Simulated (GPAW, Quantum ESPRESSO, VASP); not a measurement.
# Code comparison for BaTiO3 (Pm-3m, 5 atoms in the cell)

Self-consistent single point, at a second geometry (lattice scaled by 0.98). First geometry:

```xyz
5
Lattice="4.0000 0.0000 0.0000 0.0000 4.0000 0.0000 0.0000 0.0000 4.0000" Properties=species:S:1:pos:R:3 pbc="T T T"
Ba     0.0000     0.0000     0.0000
Ti     2.0000     2.0000     2.0000
O      2.0000     0.0000     2.0000
O      0.0000     2.0000     2.0000
O      2.0000     2.0000     0.0000
```

Shared settings, as Quantum ESPRESSO writes them: occupations = smearing; smearing = fermi-dirac; degauss = 0.000734986 Ry; K_POINTS = automatic 7 7 7 0 0 0. Potentials and cutoffs stand in the table.

| code | model | ΔF from the first geometry (meV/atom) | pressure (GPa) | cutoff |
|---|---|---|---|---|
| GPAW | PBE, GPAW PAW datasets PBE (gpaw-data 1.0.1) | 46.5 | – | 950 eV |
| VASP | PBE, VASP's PBE PAW potentials (set 64) | 47.9 | 11.69 | 400 eV |
| Quantum ESPRESSO | PBE, PseudoDojo stringent norm-conserving (PBE) pseudopotentials | 36.6 | 14.08 | 95 Ry |

For VASP (by 4.9 GPa) the energy change implies a higher mean pressure, against the two pressures, than for the other programs: a sign of finite-basis (Pulay) stress.

A dash marks a value that a program does not give, or that is left out as unsure.

On GPAW's run: spin polarisation is off, so a magnetic state, if there is one, cannot be reached.

The spread over the programs that give each value: ΔF from the first geometry within 11.3 meV/atom; pressure within 2.39 GPa.

The pressure of GPAW is left out: its cutoff lies under the one at which its stress was checked.

This mesh misses zone-boundary points where a band edge of such crystals can lie, so no gaps are given.

VASP's run is marked for a possible Pulay error in its stress at this cutoff; no cutoff test was made.

The starting cell has typed, rounded lattice constants, without a prior relaxation at this level. For this run, on top of that: lattice scaled by 0.98.

Left out of this page: unnamed code, CP2K, Elk, FLEUR and SIESTA (not drawn, or without a comparable value); ABINIT (with a known weakness of the program).
